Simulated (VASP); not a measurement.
# Sr in VASP: single point with RPBE

Aim: the single point of Sr with RPBE.

Program: VASP 6.6.1. These are calculated values, not measurements. Logs are shortened: lines on timing, memory, paths and dates and some standing lists are left out, and cuts for length are marked.

## Step 1: The cell of the first run

The cell holds a slab with vacuum, 4 atoms: a = 4.299 Å, b = 4.299 Å, c = 27.120 Å, α = 90.00°, β = 90.00°, γ = 90.00°.

## Step 2: Single point, RPBE

Contents of INCAR:

```
SYSTEM = Sr
PREC = Accurate
ENCUT = 520
EDIFF = 1E-6
ISMEAR = -1
SIGMA = 0.1
LREAL = .False.
LASPH = .True.
NELM = 80
ALGO = Normal
ISIF = 2
LWAVE = .False.
LCHARG = .False.
LDIPOL = .True.
IDIPOL = 3
DIPOL = 0.5 0.5 0.502
GGA = RP
NBANDS = 28
```

Contents of KPOINTS:

```
Automatic mesh
0
Gamma
  7 7 1
  0 0 0
```

Contents of POSCAR:

```
Sr
1.0
    4.2992092296      0.0000000000      0.0000000000
    0.0000000000      4.2992092296      0.0000000000
    0.0000000000      0.0000000000     27.1200000000
Sr
4
Direct
    0.5000000000      0.5000000000      0.3318584071
    0.0000000000      0.0000000000      0.4439528024
    0.5000000000      0.5000000000      0.5590589816
    0.0000000000      0.0000000000      0.6712603028
```

Potentials or basis: VASP PAW PBE potentials, release 64 (Sr_sv).

Command:

```
$ cat potpaw_PBE.64/Sr_sv/POTCAR > POTCAR
$ mpirun -np 1 vasp_std > vasp.out
```

OUTCAR:

```text
SYSTEM = Sr
   PREC = Accurate
   ENCUT = 520
   EDIFF = 1E-6
   ISMEAR = -1
   LREAL = .False.
   LASPH = .True.
   NELM = 80
   ISIF = 2
   GGA = RP

 ion  position               nearest neighbor table
   1  0.500  0.500  0.332-   2 4.30   2 4.30   2 4.30   2 4.30
   2  0.000  0.000  0.444-   1 4.30   1 4.30   1 4.30   1 4.30   3 4.36   3 4.36   3 4.36   3 4.36

   3  0.500  0.500  0.559-   4 4.30   4 4.30   4 4.30   4 4.30   2 4.36   2 4.36   2 4.36   2 4.36

   4  0.000  0.000  0.671-   3 4.30   3 4.30   3 4.30   3 4.30

  LATTYP: Found a simple tetragonal cell.
 ALAT       =     4.2992092296
 C/A-ratio  =     6.3081368111

  Lattice vectors:

 A1 = (   4.2992092296,   0.0000000000,   0.0000000000)
 A2 = (   0.0000000000,   4.2992092296,   0.0000000000)
 A3 = (   0.0000000000,   0.0000000000,  27.1200000000)

Analysis of symmetry for initial positions (statically):
=====================================================================
 Subroutine PRICEL returns:
 Original cell was already a primitive cell.

 Routine SETGRP: Setting up the symmetry group for a
 simple tetragonal supercell.

 Subroutine GETGRP returns: Found  8 space group operations
 (whereof  8 operations were pure point group operations)
 out of a pool of 16 trial point group operations.

The static configuration has the point symmetry C_4v.

Analysis of symmetry for dynamics (positions and initial velocities):
=====================================================================
 Subroutine PRICEL returns:
 Original cell was already a primitive cell.

 Routine SETGRP: Setting up the symmetry group for a
 simple tetragonal supercell.

 Subroutine GETGRP returns: Found  8 space group operations
 (whereof  8 operations were pure point group operations)
 out of a pool of 16 trial point group operations.

The dynamic configuration has the point symmetry C_4v.

 Subroutine INISYM returns: Found  8 space group operations
 (whereof  8 operations are pure point group operations),
 and found     1 'primitive' translations

----------------------------------------------------------------------------------------

                                     Primitive cell

  volume of cell :     501.2644

  direct lattice vectors                    reciprocal lattice vectors
     4.299209230  0.000000000  0.000000000     0.232600915  0.000000000  0.000000000
     0.000000000  4.299209230  0.000000000     0.000000000  0.232600915  0.000000000
     0.000000000  0.000000000 27.120000000     0.000000000  0.000000000  0.036873156

  length of vectors
     4.299209230  4.299209230 27.120000000     0.232600915  0.232600915  0.036873156

  position of ions in fractional coordinates (direct lattice)
     0.500000000  0.500000000  0.331858407
     0.000000000  0.000000000  0.443952802
     0.500000000  0.500000000  0.559058982
     0.000000000  0.000000000  0.671260303

  ion indices of the primitive-cell ions
   primitive index   ion index
                 1           1
                 2           2
                 3           3
                 4           4

----------------------------------------------------------------------------------------

 KPOINTS: Automatic mesh

Automatic generation of k-mesh.
 Grid dimensions read from file:
 generate k-points for:    7    7    1

 Generating k-lattice:

  Cartesian coordinates                     Fractional coordinates (reciprocal lattice)
     0.033228702  0.000000000  0.000000000     0.142857143  0.000000000  0.000000000
     0.000000000  0.033228702  0.000000000     0.000000000  0.142857143  0.000000000
     0.000000000  0.000000000  0.036873156     0.000000000  0.000000000  1.000000000

  Length of vectors
     0.033228702  0.033228702  0.036873156

  Shift w.r.t. Gamma in fractional coordinates (k-lattice)
     0.000000000  0.000000000  0.000000000

 Subroutine IBZKPT returns following result:
 ===========================================

 Found     10 irreducible k-points:

 Following reciprocal coordinates:
            Coordinates               Weight
  0.000000  0.000000  0.000000      1.000000
  0.142857  0.000000  0.000000      4.000000
  0.285714  0.000000  0.000000      4.000000
  0.428571  0.000000  0.000000      4.000000
  0.142857  0.142857  0.000000      4.000000
  0.285714  0.142857  0.000000      8.000000
  0.428571  0.142857  0.000000      8.000000
  0.285714  0.285714  0.000000      4.000000
  0.428571  0.285714  0.000000      8.000000
  0.428571  0.428571  0.000000      4.000000
   k-points           NKPTS =     10   k-points in BZ     NKDIM =     10   number of bands    NBANDS=     28
   number of dos      NEDOS =    301   number of ions     NIONS =      4
   total plane-waves  NPLWV = 215040
   dimension x,y,z NGX =    32 NGY =   32 NGZ =  210
   dimension x,y,z NGXF=    64 NGYF=   64 NGZF=  420
   ions per type =               4
   NGX,Y,Z   is equivalent  to a cutoff of  12.37, 12.37, 12.87 a.u.
   NGXF,Y,Z  is equivalent  to a cutoff of  24.75, 24.75, 25.75 a.u.
 SYSTEM =  Sr
   PREC   = accura    normal or accurate (medium, high low for compatibility)
   ISTART =      0    job   : 0-new  1-cont  2-samecut
   ICHARG =      2    charge: 1-file 2-atom 10-const
   ISPIN  =      1    spin polarized calculation?
   LNONCOLLINEAR =      F non collinear calculations
   LSORBIT =      F    spin-orbit coupling
   LASPH  =      T    aspherical Exc in radial PAW
   ENCUT  =  520.0 eV  38.22 Ry    6.18 a.u.   7.99  7.99 50.43*2*pi/ulx,y,z
   NELM   =     80;   NELMIN=  2; NELMDL= -5     # of ELM steps
   EDIFF  = 0.1E-05   stopping-criterion for ELM
   LREAL  =      F    real-space projection
   EDIFFG = 0.1E-04   stopping-criterion for IOM
   NSW    =      0    number of steps for IOM
   IBRION =     -1    ionic relax: 0-MD 1-quasi-New 2-CG
   NFREE  =      0    steps in history (QN), initial steepest desc. (CG)
   ISIF   =      2    stress and relaxation
   ISYM   =      2    0-nonsym 1-usesym 2-fastsym
   POTIM  = 0.5000    time-step for ionic-motion
   TEBEG  =    0.0;   TEEND  =   0.0 temperature during run
   PSTRESS=    0.0 pullay stress
   NELECT =      40.0000    total number of electrons
   NUPDOWN=      -1.0000    fix difference up-down
   EMIN   =  10.00;   EMAX   =-10.00  energy-range for DOS
   EFERMI =   0.00;   METHOD = LEGACY
   ISMEAR =    -1;   SIGMA  =   0.10  broadening in eV -4-tet -1-fermi 0-gaus
   EFERMI_NEDOS =   21; number of points for ismear=-14 and -15
   IALGO  =     38    algorithm
   IMIX   =      4    mixing-type and parameters
     AMIX     =   0.40;   BMIX     =  1.00
     AMIX_MAG =   1.60;   BMIX_MAG =  1.00
  volume/ion in A,a.u.               =     125.32       845.67
  Fermi-wavevector in a.u.,A,eV,Ry     =   0.704811  1.331899  6.758806  0.496758
  Thomas-Fermi vector in A             =   1.790153
   LORBIT       =      0    0 simple, 1 ext, 2 COOP (PROOUT), +10 PAW based schemes
   GGA     = RP    functional components
   LHFCALC =     F    Hartree Fock is set to
   AEXX    =    0.0000 exact exchange contribution
   IVDW    =     0    specifies the selected vdW correction
   LEPSILON=     F    determine dielectric tensor
   LRPA    =     F    only Hartree local field effects (RPA)
 non-spin polarized calculation
  energy-cutoff  :      520.00
  volume of cell :      501.26
 maximum number of plane-waves:     13552
 NGX is ok and might be reduce to    32
   NGX = 15   NGY = 15   NGZ =101

 dipolmoment           0.000000      0.000000     -0.000027 electrons x Angstroem

 number of electron      39.9999999 magnetization

 dipolmoment           0.000000      0.000000      0.000048 electrons x Angstroem

 Free energy of the ion-electron system (eV)
  ---------------------------------------------------
  ext. energy  EPLUGINS =         0.00000000
  ---------------------------------------------------
  free energy    TOTEN  =        -5.23297223 eV

  energy without entropy =       -5.06340640  energy(sigma->0) =       -5.14818932

 E-fermi :  -0.5576     XC(G=0):  -3.8753

 val. band max:       -0.6034746365   @ k =   0.4286   0.2857   0.0000
 cond. band min:      -0.5266726616   @ k =   0.4286   0.4286   0.0000
 fundamental gap:      0.0768019750
 Fermi energy:        -0.5575608019

 k-point     1 :       0.0000    0.0000    0.0000
  band No.  band energies     occupation
      1     -37.7546      2.00000
      2     -37.7534      2.00000
      3     -37.2092      2.00000
      4     -37.2023      2.00000
      5     -19.7764      2.00000
      6     -19.7753      2.00000
[... 20 lines left out ...]
     27       1.4830      0.00000
     28       1.6600      0.00000

 k-point     2 :       0.1429    0.0000    0.0000
  band No.  band energies     occupation
      1     -37.7539      2.00000
      2     -37.7527      2.00000
      3     -37.2081      2.00000
      4     -37.2019      2.00000
      5     -19.7746      2.00000
      6     -19.7735      2.00000
[... 20 lines left out ...]
     27       1.4079      0.00000
     28       1.5684      0.00000

 k-point     3 :       0.2857    0.0000    0.0000
  band No.  band energies     occupation
      1     -37.7522      2.00000
      2     -37.7509      2.00000
      3     -37.2055      2.00000
      4     -37.2011      2.00000
      5     -19.7705      2.00000
      6     -19.7694      2.00000
[... 20 lines left out ...]
     27       1.2038      0.00000
     28       1.3310      0.00000

 k-point     4 :       0.4286    0.0000    0.0000
  band No.  band energies     occupation
      1     -37.7508      2.00000
      2     -37.7496      2.00000
      3     -37.2029      2.00000
      4     -37.2009      2.00000
      5     -19.7673      2.00000
      6     -19.7662      2.00000
[... 20 lines left out ...]
     27       1.1565      0.00000
     28       1.2718      0.00000

 k-point     5 :       0.1429    0.1429    0.0000
  band No.  band energies     occupation
      1     -37.7531      2.00000
      2     -37.7519      2.00000
      3     -37.2071      2.00000
      4     -37.2014      2.00000
      5     -19.7727      2.00000
      6     -19.7716      2.00000
[... 20 lines left out ...]
     27       1.3765      0.00000
     28       1.4711      0.00000

 k-point     6 :       0.2857    0.1429    0.0000
  band No.  band energies     occupation
      1     -37.7514      2.00000
      2     -37.7502      2.00000
      3     -37.2045      2.00000
      4     -37.2005      2.00000
      5     -19.7686      2.00000
      6     -19.7675      2.00000
[... 20 lines left out ...]
     27       1.1685      0.00000
     28       1.2320      0.00000

 k-point     7 :       0.4286    0.1429    0.0000
  band No.  band energies     occupation
      1     -37.7501      2.00000
      2     -37.7488      2.00000
      3     -37.2021      2.00000
      4     -37.2002      2.00000
      5     -19.7653      2.00000
      6     -19.7642      2.00000
[... 20 lines left out ...]
     27       0.9853      0.00000
     28       1.1271      0.00000

 k-point     8 :       0.2857    0.2857    0.0000
  band No.  band energies     occupation
      1     -37.7498      2.00000
      2     -37.7485      2.00000
      3     -37.2023      2.00000
      4     -37.1993      2.00000
      5     -19.7643      2.00000
      6     -19.7632      2.00000
[... 20 lines left out ...]
     27       0.9408      0.00000
     28       1.2197      0.00000

 k-point     9 :       0.4286    0.2857    0.0000
  band No.  band energies     occupation
      1     -37.7484      2.00000
      2     -37.7472      2.00000
      3     -37.2002      2.00000
      4     -37.1986      2.00000
      5     -19.7608      2.00000
      6     -19.7597      2.00000
[... 20 lines left out ...]
     27       0.7323      0.00001
     28       0.7697      0.00000

 k-point    10 :       0.4286    0.4286    0.0000
  band No.  band energies     occupation
      1     -37.7471      2.00000
      2     -37.7458      2.00000
      3     -37.1987      2.00000
      4     -37.1974      2.00000
      5     -19.7572      2.00000
      6     -19.7561      2.00000
[... 20 lines left out ...]
     27       0.9732      0.00000
     28       0.9822      0.00000

------------------------ aborting loop because EDIFF is reached ----------------------------------------

 vacuum level on the upper side and lower side of the slab       (xc-potential included)        -0.138        -0.139

  FORCE on cell =-STRESS in cart. coord.  units (eV):
  Direction    XX          YY          ZZ          XY          YZ          ZX
  --------------------------------------------------------------------------------------
  -------------------------------------------------------------------------------------
  Total       -0.0737593     -0.0737593      0.0555135      0.0000000      0.0000000      0.0000000
  in kB       -0.2357547     -0.2357547      0.1774362      0.0000000      0.0000000      0.0000000
  external PRESSURE =      -0.0980244 kB  Pullay stress =       0.0000000 kB

 VOLUME and BASIS-vectors are now :
 -----------------------------------------------------------------------------
  energy-cutoff  :      520.00
  volume of cell :      501.26
      direct lattice vectors                 reciprocal lattice vectors
     4.299209230  0.000000000  0.000000000     0.232600915  0.000000000  0.000000000
     0.000000000  4.299209230  0.000000000     0.000000000  0.232600915  0.000000000
     0.000000000  0.000000000 27.120000000     0.000000000  0.000000000  0.036873156

 POSITION                                       TOTAL-FORCE (eV/Angst)
 -----------------------------------------------------------------------------------
      2.14960      2.14960      9.00000         0.000000      0.000000     -0.009646
      0.00000      0.00000     12.04000        -0.000000     -0.000000      0.004365
      2.14960      2.14960     15.16168        -0.000000     -0.000000     -0.001980
      0.00000      0.00000     18.20458        -0.000000     -0.000000      0.007262
 -----------------------------------------------------------------------------------
    total drift:                                0.000000     -0.000000     -0.000023

  FREE ENERGIE OF THE ION-ELECTRON SYSTEM (eV)
  ---------------------------------------------------
  free  energy   TOTEN  =        -5.2329722312 eV

  energy  without entropy=       -5.0634063990  energy(sigma->0) =       -5.14818932

 vacuum level on the upper side and lower side of the slab         1.811         1.812
```

It took 5.9 min on 1 thread of AMD EPYC 9R45 (Zen 5), shared host; peak memory 0.47 GiB.

What came out:

```yaml
Free_energy: -5.2330 eV
Largest_force: 0.010 eV/Å
Band_gap_on_the_k_mesh: zero (band 20 reaches -0.49 eV, above the bottom of band 21 at -0.53 eV)
```

Forces on the atoms (eV/Å):
```
Sr   0.000  0.000 -0.010
Sr   0.000  0.000  0.004
Sr   0.000  0.000 -0.002
Sr   0.000  0.000  0.007
```

Levels at points of the mesh, in eV from the Fermi level:
```csv
k point,band 17,band 18,band 19,band 20,band 21,band 22,band 23,band 24
"(0.00, 0.00, 0.00)",-3.34,-2.81,-1.92,-1.02,0.43,0.51,0.52,0.75
```

Caveat: the PAW data sets were made with another functional, which shifts forces and pressure a little.
